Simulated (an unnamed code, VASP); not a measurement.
# Mo16S (S/Mo(110)): VASP beside the unnamed code, part 2 of 2

Aim: how closely do two programs agree when they are given the same cell, functional and k mesh? The cell is taken from a series of runs on this material, whose earlier steps may have relaxed, scaled, displaced or heated it; both programs get it as it stands. Other levels of theory on this material are compared in a session of their own.

VASP 6.6.1 and the unnamed code.

So far: The starting structure; VASP: single point, PBE.

## Step 3: unnamed code: single point, PBE

Level of this step: the unnamed code beside VASP: Kohn-Sham DFT, plane waves, PBE (unnamed code).

The unnamed code runs on its default PAW (the set named soft_2) files.

The same cell, functional, mesh and smearing now go to the unnamed code, which takes its cutoff from its data sets.

File input.yaml:

```yaml
crystal:
  lattice:
    - [4.4547727214, -3.15, 0.0]
    - [4.4547727214, 3.15, 0.0]
    - [0.0, 0.0, 26.7520369145]
  atoms:
    - { symbol: Mo, position: [0.0, 0.0, 0.3364229808] }
    - { symbol: Mo, position: [0.25, 0.25, 0.4196834206] }
    - { symbol: Mo, position: [0.0, 0.0, 0.5017462158] }
    - { symbol: Mo, position: [0.2482565617, 0.2482565617, 0.5828700757] }
    - { symbol: Mo, position: [0.0, 0.5, 0.3364229808] }
    - { symbol: Mo, position: [0.25, 0.75, 0.4196834206] }
    - { symbol: Mo, position: [0.0, 0.5, 0.5033804718] }
    - { symbol: Mo, position: [0.2645577254, 0.7354422746, 0.5813518054] }
    - { symbol: Mo, position: [0.5, 0.0, 0.3364229808] }
    - { symbol: Mo, position: [0.75, 0.25, 0.4196834206] }
    - { symbol: Mo, position: [0.5, 0.0, 0.5033804718] }
    - { symbol: Mo, position: [0.7354422746, 0.2645577254, 0.5813518054] }
    - { symbol: Mo, position: [0.5, 0.5, 0.3364229808] }
    - { symbol: Mo, position: [0.75, 0.75, 0.4196834206] }
    - { symbol: Mo, position: [0.5, 0.5, 0.4997780991] }
    - { symbol: Mo, position: [0.7517434383, 0.7517434383, 0.5828700757] }
    - { symbol: S, position: [0.0, 0.0, 0.6437603962] }
kpoints:
  mp_grid: { grid: [6, 6, 1] }
hamiltonian:
  xc: pbe
scf:
  occupations: { method: fermi_dirac, width: 0.1 }
  convergence: { dr2_threshold: 1.0e-08 }
efield:
  axis: 3
  dipole_correction: true
  ramp_position: 0.97
  ramp_width: 0.06
output:
  write_potential: true
  write_density: true
  volumetric_format: npy
```

On the command line:

```sh
$ dft run input.yaml --threads 4 --pin off --max-ram 6144MiB --backend cpu --events-out ev --progress --plain --runs-dir out
```

Numbers of over 12 decimals in the logs are rounded to 6 here.

Log:

```text
Engine: dft, aarch64-unknown-linux-gnu
Pseudopotentials: kind: paw
Pseudopotential: Mo, paw, valence charge 14, recommended cutoff 420 eV (normal), Mo.paw
Pseudopotential: S, paw, valence charge 6, recommended cutoff 420 eV (normal), S.paw
Functional definition: PBE
  parameter kappa = 0.804
  parameter beta = 0.066725
  exchange = pbe_x(kappa = kappa, mu = beta*pi^2/3)
  correlation = pbe_c(beta = beta)
Crystal: 17 atoms, lattice volume = 750.798 Å³
Basis set: ecut = 420 eV, 14689 PW (Γ)
Bands: 138, of which v1, the nominal top of the filled ones, is band 115 counted from 1 (114 counted from 0)
Symmetry: 4 space group operations
Space group: Cmm2 (ITA 35), of the structure as read, at distance tolerance 9.1e-5 Å
k-points: 13 of 36
Non-local potential: Mo, projectors of the file, l = 0: 3, l = 1: 2, l = 2: 2, l = 3: 1
Non-local potential: S, projectors of the file, l = 0: 2, l = 1: 2, l = 2: 2
PAW form: soft (Blöchl's): semilocal exchange-correlation on the pseudo side does not see the compensation charge
PAW one-centre angular grid: Mo, 590 points (default); XC on 64 Gauss nodes
PAW one-centre angular grid: S, 110 points (default); XC on 64 Gauss nodes
Initial density: superposition of atomic densities (neutral atoms: chi_scale 0, normalization atom), corrected by the library's trained network
Initial wavefunctions: pseudopotential atomic-orbital guess
Functional: x = pbe(κ = 0.804, μ = 0.219515), c = pbe(β = 0.066725)
SCF iter   1: F=—  HF=-80191.804602 eV  |F-HF|=—  |Δ(HF+E_count)|=         —  Δρ=4.23e-3  dr2=4.23e-1  ethr=1.77e-3  p=0.055 e·Å  D=1.33e-2 V/Å  ΔV_dip=-0.36 eV  dr2_dipole=5.00e-2  V_vac-E_F(+/−)=4.46/4.81 eV  ⟨swp⟩=9.2  Hψ=9045  notcnv=0
efield: sawtooth ramp at fractional position 0.9700 (set: `efield.ramp_position`, or a place that a band, a saddle search or an elastic batch's reference lends), width 0.0600; the density the first Hamiltonian is built on has a dipole p = 0.055 e·Å; the dipole correction subtracts the counter field D = 1.33e-2 V/Å, which shifts the + side's vacuum level by -0.36 eV against the − side's; the planar-averaged density in the ramp window peaks in size at 1.7e-5 e/Å³
preconditioner: auto → LDOS  [metal: Δε(μ)=0.018 eV  Ē_g=4.167 eV  σ=0.100 eV  W_gap=0.04  n_scr=126 (ndim 8)  ℏωp=13.7 eV  f_vac=0.584  D(μ)=12.79/eV (n_scr^D=76)  β→1.0]
SCF iter   2: F=—  HF=-80191.803626 eV  |F-HF|=—  |Δ(HF+E_count)|=   9.76e-4  Δρ=2.91e-3  dr2=2.26e-1  ethr=1.84e-4  p=-0.010 e·Å  D=-2.48e-3 V/Å  ΔV_dip=0.07 eV  dr2_dipole=7.85e-4  V_vac-E_F(+/−)=4.74/4.68 eV  ⟨swp⟩=2.0  Hψ=2938  notcnv=0
SCF iter   3: F=—  HF=-80191.783124 eV  |F-HF|=—  |Δ(HF+E_count)|=   2.05e-2  Δρ=5.30e-4  dr2=6.35e-3  ethr=9.81e-5  p=-0.004 e·Å  D=-9.97e-4 V/Å  ΔV_dip=0.03 eV  dr2_dipole=2.44e-4  V_vac-E_F(+/−)=4.73/4.70 eV  ⟨swp⟩=2.0  Hψ=2396  notcnv=0
SCF iter   4: F=—  HF=-80191.782972 eV  |F-HF|=—  |Δ(HF+E_count)|=   1.52e-4  Δρ=1.28e-4  dr2=1.86e-4  ethr=2.76e-6  p=-0.009 e·Å  D=-2.27e-3 V/Å  ΔV_dip=0.06 eV  dr2_dipole=2.88e-6  V_vac-E_F(+/−)=4.74/4.68 eV  ⟨swp⟩=3.1  Hψ=2946  notcnv=0
SCF iter   5: F=—  HF=-80191.783022 eV  |F-HF|=—  |Δ(HF+E_count)|=   4.99e-5  Δρ=4.65e-5  dr2=3.59e-5  ethr=8.09e-8  p=-0.011 e·Å  D=-2.62e-3 V/Å  ΔV_dip=0.07 eV  dr2_dipole=1.24e-6  V_vac-E_F(+/−)=4.75/4.68 eV  ⟨swp⟩=3.7  Hψ=3747  notcnv=0
SCF iter   6: F=—  HF=-80191.783029 eV  |F-HF|=—  |Δ(HF+E_count)|=   7.76e-6  Δρ=1.79e-5  dr2=5.20e-6  ethr=1.56e-8  p=-0.011 e·Å  D=-2.73e-3 V/Å  ΔV_dip=0.07 eV  dr2_dipole=1.40e-8  V_vac-E_F(+/−)=4.75/4.67 eV  ⟨swp⟩=2.2  Hψ=2570  notcnv=0
SCF iter   7: F=—  HF=-80191.783254 eV  |F-HF|=—  |Δ(HF+E_count)|=   2.24e-4  Δρ=6.43e-6  dr2=6.40e-7  ethr=2.26e-9  p=-0.012 e·Å  D=-2.81e-3 V/Å  ΔV_dip=0.08 eV  dr2_dipole=2.64e-8  V_vac-E_F(+/−)=4.75/4.67 eV  ⟨swp⟩=2.2  Hψ=2720  notcnv=0
SCF iter   8: F=—  HF=-80191.783254 eV  |F-HF|=—  |Δ(HF+E_count)|=   3.22e-7  Δρ=2.05e-6  dr2=8.94e-8  ethr=2.78e-10  p=-0.012 e·Å  D=-2.84e-3 V/Å  ΔV_dip=0.08 eV  dr2_dipole=6.92e-9  V_vac-E_F(+/−)=4.75/4.67 eV  ⟨swp⟩=3.2  Hψ=3506  notcnv=0
SCF iter   9: F=—  HF=-80191.783254 eV  |F-HF|=—  |Δ(HF+E_count)|=   3.33e-8  Δρ=9.98e-7  dr2=1.72e-8  ethr=3.89e-11  p=-0.012 e·Å  D=-2.86e-3 V/Å  ΔV_dip=0.08 eV  dr2_dipole=1.35e-9  V_vac-E_F(+/−)=4.75/4.67 eV  ⟨swp⟩=3.0  Hψ=3595  notcnv=0
SCF iter  10: F=-80191.783254 eV  HF=-80191.783254 eV  |F-HF|=3.93e-10  |Δ(HF+E_count)|=   2.74e-9  Δρ=3.46e-7  dr2=2.01e-9  ethr=4.35e-12  p=-0.012 e·Å  D=-2.86e-3 V/Å  ΔV_dip=0.08 eV  dr2_dipole=2.59e-10  V_vac-E_F(+/−)=4.75/4.67 eV  ⟨swp⟩=8.2  Hψ=4893  notcnv=0
SCF 1 converged in 10 iterations: F = -80191.783254 eV  dr2 = 2.01e-9
  greatest PAW one-centre occupation: 0.998 electrons in one spin orbital (limit 2), on the Mo atom at site 0 (counted from 0), in its partial waves of l = 0
WARN: The output density's exchange-correlation potential varies sharply where the density is thin. Do not read a vacuum level from v_tot or v_xc, or from such a field of the output density. On a cell that repeats whose density bears no net charge and no dipole along the vacuum's axis use v_es (v_loc + v_h of the components); under efield.dipole_correction with no amplitude use v_es + v_field, which holds any externa [...]
SCF converged after 10 iterations
Free energy (F): -80191.783254 eV
Harris-Foulkes:  -80191.783254 eV  (|F-HF|=3.93e-10)
Internal energy: -80191.347350 eV  (E = F + TS)
E sigma→0 (E₀):  -80191.565302 eV
Entropy (-TS):   -0.435904 eV (-25.641 meV/atom)
Fermi energy:    4.266749 eV
Dipole field:    D = -0.002873 V/Å  (p = -0.011921 e·Å, saw-weighted, corrected)
Work function:   Φ+ = 4.7479 eV   Φ− = 4.6710 eV
Levels:          The Fermi level and band energies are counted from a zero that moves with the ramp; work functions are not
--- Per-component energies (eV) ---
  E_band       = -4654.915574
  E_kinetic    = 7151.649874
  E_local      = -350940.383115  (includes V_loc(G=0)·N_el)
  E_nonlocal   = 2319.474124
  E_hartree    = 171432.218507
  E_xc         = -3023.938028
  E_vxc        = -3739.228429  (∫ρ·V_xc dr)
  E_paw        = -51821.977626  (= ΣΔE_a)
  E_vpaw       = -2310.235531  (= ΣTr[D̂ρ^β])
  E_aug_tail   = 0.000686  (compensation charges beyond the density's cutoff)
  E_efield     = 0.000017  (sawtooth field / dipole correction)
  E_vefield    = -0.621108  (∫n·V_field dr)
  E_ewald      = 144691.608212
  E_smearing   = -0.435904  (= −TS)
  E_closure    = -0.000000  (closes the sum)
  Σ components = -80191.783254   (vs F -80191.783254, Δ=0.00e0)
--- Band table (eV; the first three rows and the last of 13) ---
  k-point 0: bands = [... 111 lower, 4.6389, 4.9932, 5.0669, 5.1278, 5.2038, 5.3171, 5.3918, 5.4782, ... 19 higher]
  k-point 1: bands = [... 111 lower, 4.5043, 4.6947, 4.7919, 4.8822, 5.0429, 5.0806, 5.1649, 5.1823, ... 19 higher]
  k-point 2: bands = [... 111 lower, 3.7772, 3.9215, 3.9859, 4.3356, 4.4794, 4.6888, 4.8350, 4.9376, ... 19 higher]
  k-point 12: bands = [... 111 lower, 3.3831, 3.4472, 3.5455, 3.5463, 3.5518, 3.6292, 3.7248, 4.0743, ... 19 higher]
```

Wall time 57 s (4 threads of Arm Neoverse V2, shared host); peak memory 2.8 GiB.

## Step 4: Side by side

Known differences besides the potentials themselves: the cutoff is 420 eV in the unnamed code and 400 eV in VASP. Total energies have different zeros and are not compared.

Both answers:

```csv
quantity,unnamed code,VASP,difference
"work function, lower of the two faces (eV)",4.67,4.67,0.00
"work function, higher of the two faces (eV)",4.75,4.74,+0.01
```

Where the cell holds vacuum, a pressure given here is an average over it and none of the material.

## Step 5: Outcome

* difference in work function, higher of the two faces (single point, PBE): 0.011 eV

In words: The difference in work function, higher of the two faces is 0.011 eV (single point, PBE). 3 further pairs of this series are not shown here. How closely two codes agree says nothing of how well the functional describes the real material.

[Lines on the potential files, build, host, timing and source positions are cut from VASP's logs without a mark.]

[Logs are printed without paths, hosts, clocks, repeated set-up lines and the standing remarks that a program may print on its own settings, such as how far it seeks lower states.]

[Hosts, paths, dates, database ids (printed as entryN), source tags and the programs' standing remarks are cut or masked in the printed files.]

[VASP runs that did not converge can be left out without a line of their own.]
